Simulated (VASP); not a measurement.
# SrSn2P2 (P1) in VASP: single point with HSE06

Aim: the single point of SrSn2P2 with HSE06.

Program: VASP 6.6.1. These are calculated values, not measurements. Logs are shortened: lines on timing, memory, paths and dates and some standing lists are left out, and cuts for length are marked.

### Step 1. The crystal as given

The typed cell holds 5 atoms: a = 4.074 Å, b = 4.021 Å, c = 8.826 Å, α = 103.57°, β = 103.00°, γ = 60.62°.

The cell was built by a generator and needn't be a form met in nature.

### Step 2. Single point, HSE06

POSCAR reads:

```
SrSn2P2
1.0
    2.0691503900      3.5096518000      0.0071724500
   -2.0163269100      3.4791540500     -0.0151116700
    0.0296140800     -2.3393157900      8.5099546700
Sr Sn P
1 2 2
Direct
    0.9838910000      0.0263150000      0.9857170000
    0.2200250000      0.2010600000      0.6229620000
    0.7909720000      0.7875090000      0.3803450000
    0.4031740000      0.3861220000      0.2246330000
    0.5832540000      0.5928710000      0.7542570000
```

INCAR.step1 reads:

```
SYSTEM = SrSn2P2
ALGO = Normal ; EDIFF = 1E-5
ENCUT = 520 ; GGA = PE
ISIF = 2 ; ISMEAR = -1
LASPH = .True. ; LCHARG = .False.
LREAL = .False. ; LWAVE = .True.
NBANDS = 32 ; NELM = 100
PREC = Accurate ; SIGMA = 0.1
```

INCAR.step2 reads:

```
SYSTEM = SrSn2P2
ALGO = Normal ; EDIFF = 1E-6
ENCUT = 520 ; GGA = PE
HFSCREEN = 0.2079 ; ISIF = 2
ISMEAR = -1 ; ISTART = 1
LASPH = .True. ; LCHARG = .False.
LHFCALC = .True. ; LREAL = .False.
LWAVE = .False. ; NBANDS = 32
NELM = 100 ; PREC = Accurate
PRECFOCK = Fast ; SIGMA = 0.1
```

KPOINTS reads:

```
k-points
0
Gamma
  3 3 1
  0 0 0
```

Potentials or basis: VASP PAW PBE potentials, release 64 (Sr_sv, Sn_d, P).

On the command line:

```
> cat potpaw_PBE.64/Sr_sv/POTCAR potpaw_PBE.64/Sn_d/POTCAR potpaw_PBE.64/P/POTCAR > POTCAR
> cp INCAR.step1 INCAR
> mpirun -np 1 vasp_std > vasp.out
> cp INCAR.step2 INCAR
> mpirun -np 1 vasp_std > vasp.out
```

OUTCAR:

```text
SYSTEM = SrSn2P2
   EDIFF = 1E-6
   ENCUT = 520
   GGA = PE
   HFSCREEN = 0.2079
   ISIF = 2
   ISMEAR = -1
   ISTART = 1
   LASPH = .True.
   LHFCALC = .True.
   LREAL = .False.
   NELM = 100
   PREC = Accurate
   PRECFOCK = Fast

 ion  position               nearest neighbor table
   1  0.984  0.026  0.986-   4 2.97   5 3.01   5 3.08   5 3.09   4 3.10   4 3.26   2 3.84   2 3.85
                             2 3.93   3 4.00   3 4.15   3 4.15
   2  0.220  0.201  0.623-   5 2.55   5 2.58   5 2.65   3 3.09   3 3.14   3 3.15   1 3.84   1 3.85
                             1 3.93
   3  0.791  0.788  0.380-   4 2.65   4 2.70   4 2.73   2 3.09   2 3.14   2 3.15   1 4.00   1 4.15
                             1 4.15
   4  0.403  0.386  0.225-   3 2.65   3 2.70   3 2.73   1 2.97   1 3.10   1 3.26
   5  0.583  0.593  0.754-   2 2.55   2 2.58   2 2.65   1 3.01   1 3.08   1 3.09

  LATTYP: Found a triclinic cell.
 ALAT       =     4.0212330788
 B/A-ratio  =     1.0160196690
 C/A-ratio  =     2.1947692384
 COS(alpha) =     0.0066358732
 COS(beta)  =     0.2346330025
 COS(gamma) =     0.4949607839

  Lattice vectors:

 A1 = (   2.0163269100,  -3.4791540500,   0.0151116700)
 A2 = (   4.0854773000,   0.0304977500,   0.0222841200)
 A3 = (   0.0296140800,  -2.3393157900,   8.5099546700)

Analysis of symmetry for initial positions (statically):
=====================================================================
 Subroutine PRICEL returns:
 Original cell was already a primitive cell.

 Routine SETGRP: Setting up the symmetry group for a
 triclinic supercell.

 Subroutine GETGRP returns: Found  1 space group operations
 (whereof  1 operations were pure point group operations)
 out of a pool of  2 trial point group operations.

The static configuration has the point symmetry C_1 .

Analysis of symmetry for dynamics (positions and initial velocities):
=====================================================================
 Subroutine PRICEL returns:
 Original cell was already a primitive cell.

 Routine SETGRP: Setting up the symmetry group for a
 triclinic supercell.

 Subroutine GETGRP returns: Found  1 space group operations
 (whereof  1 operations were pure point group operations)
 out of a pool of  2 trial point group operations.

The dynamic configuration has the point symmetry C_1 .

 Subroutine INISYM returns: Found  1 space group operations
 (whereof  1 operations are pure point group operations),
 and found     1 'primitive' translations
[... 89 lines left out ...]
   POTIM  = 0.5000    time-step for ionic-motion
   TEBEG  =    0.0;   TEEND  =   0.0 temperature during run
   PSTRESS=    0.0 pullay stress
   NELECT =      48.0000    total number of electrons
   NUPDOWN=      -1.0000    fix difference up-down
   EMIN   =  10.00;   EMAX   =-10.00  energy-range for DOS
   EFERMI =   0.00;   METHOD = LEGACY
   ISMEAR =    -1;   SIGMA  =   0.10  broadening in eV -4-tet -1-fermi 0-gaus
   EFERMI_NEDOS =   21; number of points for ismear=-14 and -15
   IALGO  =     38    algorithm
   IMIX   =      1    mixing-type and parameters
     AMIX     =   0.40;   BMIX     =  1.00
     AMIX_MAG =   1.60;   BMIX_MAG =  1.00
  volume/ion in A,a.u.               =      24.29       163.91
  Fermi-wavevector in a.u.,A,eV,Ry     =   1.201431  2.270375 19.639131  1.443435
  Thomas-Fermi vector in A             =   2.337240
   LORBIT       =      0    0 simple, 1 ext, 2 COOP (PROOUT), +10 PAW based schemes
   GGA     = PE    functional components
   LHFCALC =     T    Hartree Fock is set to
   PRECFOCK=fast      Normal, Fast or Accurate (Low or Medium for compatibility)
   ENCUT4O =  -1.0   cutoff for four orbital integrals eV
   NKREDX  =     1    reduce k-point grid by
   NKREDY  =     1    reduce k-point grid by
   NKREDZ  =     1    reduce k-point grid by
   AEXX    =    0.2500 exact exchange contribution
   HFSCREEN=    0.2079 screening length (either q_TF or 0.3 A-1)
   HFSCREENC=   0.2079 screening length for correlation (either q_TF or 0.3 A-1)
   ENCUTFOCK=  -1.0 apply spherical cutoff to Coloumb kernel
   IVDW    =     0    specifies the selected vdW correction
   LEPSILON=     F    determine dielectric tensor
   LRPA    =     F    only Hartree local field effects (RPA)
 non-spin polarized calculation
  energy-cutoff  :      520.00
  volume of cell :      121.44
 maximum number of plane-waves:      3283
 NGX is ok and might be reduce to    30
  NGX = 16; NGY = 16; NGZ = 36

 number of electron      47.9999999 magnetization

 Free energy of the ion-electron system (eV)
  ---------------------------------------------------
  ext. energy  EPLUGINS =         0.00000000
  ---------------------------------------------------
  free energy    TOTEN  =       -25.98228025 eV

  energy without entropy =      -25.96425247  energy(sigma->0) =      -25.97326636

 E-fermi :   7.2138     XC(G=0):  -8.2335

 val. band max:        6.9898122197   @ k =   0.0000   0.0000   0.0000
 cond. band min:       7.5798551739   @ k =  -0.0000   0.3333   0.0000
 fundamental gap:      0.5900429543
 Fermi energy:         7.2137508563

 k-point     1 :       0.0000    0.0000    0.0000
  band No.  band energies     occupation
      1     -31.9255      2.00000
      2     -17.4529      2.00000
      3     -17.4433      2.00000
      4     -17.3714      2.00000
      5     -17.3654      2.00000
      6     -17.3629      2.00000
[... 164 lines left out ...]
     31      11.9676      0.00000
     32      12.8868      0.00000

------------------------ aborting loop because EDIFF is reached ----------------------------------------

  FORCE on cell =-STRESS in cart. coord.  units (eV):
  Direction    XX          YY          ZZ          XY          YZ          ZX
  --------------------------------------------------------------------------------------
  -------------------------------------------------------------------------------------
  Total        3.3206798      3.3675133      2.7713381     -0.3027937      0.1427502      0.3037071
  in kB       43.8094594     44.4273300     36.5620385     -3.9947321      1.8832916      4.0067833
  external PRESSURE =      41.5996093 kB  Pullay stress =       0.0000000 kB

 VOLUME and BASIS-vectors are now :
 -----------------------------------------------------------------------------
  energy-cutoff  :      520.00
  volume of cell :      121.44
      direct lattice vectors                 reciprocal lattice vectors
     2.069150390  3.509651800  0.007172450     0.243507510  0.141288617  0.037991676
    -2.016326910  3.479154050 -0.015111670    -0.246073867  0.144992111  0.040713447
     0.029614080 -2.339315790  8.509954670    -0.000642205  0.000138389  0.117549716

 POSITION                                       TOTAL-FORCE (eV/Angst)
 -----------------------------------------------------------------------------------
      2.01195      1.23877      8.39507         0.166707     -0.266648      0.339777
      0.06831      0.01443      5.29992        -0.322425     -0.008521     -0.177899
      0.06003      4.62615      3.23049         0.102493     -0.237811     -0.646080
      0.06233      2.23289      1.90867        -0.182077      0.749493      0.038421
      0.03376      2.34526      6.41392         0.235302     -0.236514      0.445781
 -----------------------------------------------------------------------------------
    total drift:                               -0.000439      0.000377      0.000476

  FREE ENERGIE OF THE ION-ELECTRON SYSTEM (eV)
  ---------------------------------------------------
  free  energy   TOTEN  =       -25.9822802494 eV

  energy  without entropy=      -25.9642524701  energy(sigma->0) =      -25.97326636
```

OUTCAR.step1:

```text
SYSTEM = SrSn2P2
   EDIFF = 1E-5
   ENCUT = 520
   GGA = PE
   ISIF = 2
   ISMEAR = -1
   LASPH = .True.
   LREAL = .False.
[... 393 lines left out ...]
      0.06003      4.62615      3.23049         0.118097     -0.230602     -0.554468
      0.06233      2.23289      1.90867        -0.178327      0.724638     -0.136055
      0.03376      2.34526      6.41392         0.253744     -0.223661      0.669492
 -----------------------------------------------------------------------------------
    total drift:                               -0.000585      0.000149      0.001054

  FREE ENERGIE OF THE ION-ELECTRON SYSTEM (eV)
  ---------------------------------------------------
  free  energy   TOTEN  =       -22.3185648695 eV

  energy  without entropy=      -22.2816342678  energy(sigma->0) =      -22.30009957
```

Run time: 1.8 min. Hardware: 1 thread of Intel Xeon 6975P-C (Granite Rapids), shared host; peak memory 0.35 GiB.

What came out:

```
Free energy            : -25.9823 eV
Pressure               : 4.2 GPa
Largest force          : 0.772 eV/Å
Band gap on the k mesh : 0.59 eV, indirect (least direct gap 0.73 eV)
```

Forces in eV/Å, atoms in the order of the input:
```
Sr   0.167 -0.267  0.340
Sn  -0.322 -0.009 -0.178
Sn   0.102 -0.238 -0.646
P   -0.182  0.749  0.038
P    0.235 -0.237  0.446
```

Levels at points of the mesh, in eV from the valence-band top:
| k point | band 22 | band 23 | band 24 | band 25 | band 26 | band 27 |
| --- | --- | --- | --- | --- | --- | --- |
| (0.00, 0.00, 0.00) | -2.27 | -2.06 | 0.00 | 0.73 | 1.01 | 1.29 |

Caveat: the k mesh is coarse (spacing up to 0.74 Å⁻¹), so the values aren't converged, least of all with exact exchange; the PAW data sets were made with another functional, which shifts forces and pressure a little; spin-orbit coupling is left out, which moves the levels of the heavy elements; an odd mesh through Γ misses points on the zone boundary, where band edges often lie.
